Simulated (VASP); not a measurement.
A convergence study with VASP on PbO2 (rutile): a few settings are varied, all else stays as given below, so the limit is that of these other settings. The cell's lengths are 1 % over those of the tabulated start and one atom is moved, so it is off equilibrium.

```yaml
crystal:
  lattice:
    - [5.00960, 0.00000, 0.00000]
    - [0.00000, 5.00960, 0.00000]
    - [0.00000, 0.00000, 3.42390]
  atoms:
    - { symbol: Pb, position: [0.00000, 0.00000, 0.00000] }
    - { symbol: Pb, position: [0.50000, 0.50000, 0.50000] }
    - { symbol: O, position: [0.30700, 0.30700, 0.00000] }
    - { symbol: O, position: [0.80700, 0.19300, 0.50000] }
    - { symbol: O, position: [0.19300, 0.80700, 0.50000] }
    - { symbol: O, position: [0.70510, 0.69300, 0.00000] }
```

Calculation: PBE GGA, VASP's PBE PAW potentials (set 64) (plane waves; VASP 6.6.1). The last row used: ADDGRID = .TRUE., 600 eV cut-off, 7×7×10 Γ-centred mesh, first-order Methfessel-Paxton smearing of 0.10 eV, potentials Pb_d O.

Unless said otherwise, spin-orbit coupling is left out, though it shifts the bands of the heavy elements here.

| setting | E (eV/atom) | pressure (GPa) | largest force (eV/Å) | plane waves |
|---|---|---|---|---|
| ADDGRID = unset, ENCUT = 300, PREC = Low | -5.3937 | -31.28 | 0.790 | 1032 |
| ADDGRID = unset, ENCUT = 300, PREC = Normal | -5.3926 | -31.30 | 0.792 | 1032 |
| ADDGRID = .TRUE., ENCUT = 300, PREC = Normal | -5.3926 | -31.30 | 0.793 | 1032 |
| ADDGRID = .TRUE., ENCUT = 300, PREC = Accurate | -5.3915 | -31.32 | 0.794 | 1032 |
| ADDGRID = unset, ENCUT = 400, PREC = Low | (withheld) | (withheld) | (withheld) | 1586 |
| ADDGRID = unset, ENCUT = 400, PREC = Normal | -5.3107 | -0.52 | 0.720 | 1586 |
| ADDGRID = .TRUE., ENCUT = 400, PREC = Normal | -5.3107 | -0.52 | 0.720 | 1586 |
| ADDGRID = .TRUE., ENCUT = 400, PREC = Accurate | -5.3105 | -0.53 | 0.720 | 1586 |
| ADDGRID = unset, ENCUT = 500, PREC = Low | (withheld) | (withheld) | 0.719 | 2200 |
| ADDGRID = unset, ENCUT = 500, PREC = Normal | -5.3013 | 4.25 | 0.724 | 2200 |
| ADDGRID = .TRUE., ENCUT = 500, PREC = Normal | -5.3013 | 4.25 | 0.723 | 2200 |
| ADDGRID = .TRUE., ENCUT = 500, PREC = Accurate | -5.3012 | 4.24 | 0.723 | 2200 |
| ADDGRID = unset, ENCUT = 600, PREC = Low | -5.3035 | 4.21 | 0.719 | 2884 |
| ADDGRID = unset, ENCUT = 600, PREC = Normal | -5.3025 | 4.19 | 0.723 | 2884 |
| ADDGRID = .TRUE., ENCUT = 600, PREC = Normal | -5.3025 | 4.20 | 0.723 | 2884 |
| ADDGRID = .TRUE., ENCUT = 600, PREC = Accurate | -5.3025 | 4.20 | 0.723 | 2884 |

**Question.** What belongs in the gaps?

**Answer.** 
- ADDGRID = unset, ENCUT = 500, PREC = Low, E (eV/atom): -5.3026
- ADDGRID = unset, ENCUT = 500, PREC = Low, pressure (GPa): 4.28
- ADDGRID = unset, ENCUT = 400, PREC = Low, E (eV/atom): -5.3120
- ADDGRID = unset, ENCUT = 400, PREC = Low, pressure (GPa): -0.49
- ADDGRID = unset, ENCUT = 400, PREC = Low, largest force (eV/Å): 0.715

Left out are rungs that failed or repeat a setting and relaxations that didn't move; long series are thinned to 24 rows.

The compound is PbO2 in the rutile structure. The cell was not relaxed at this level, it is distorted from the ideal structure.
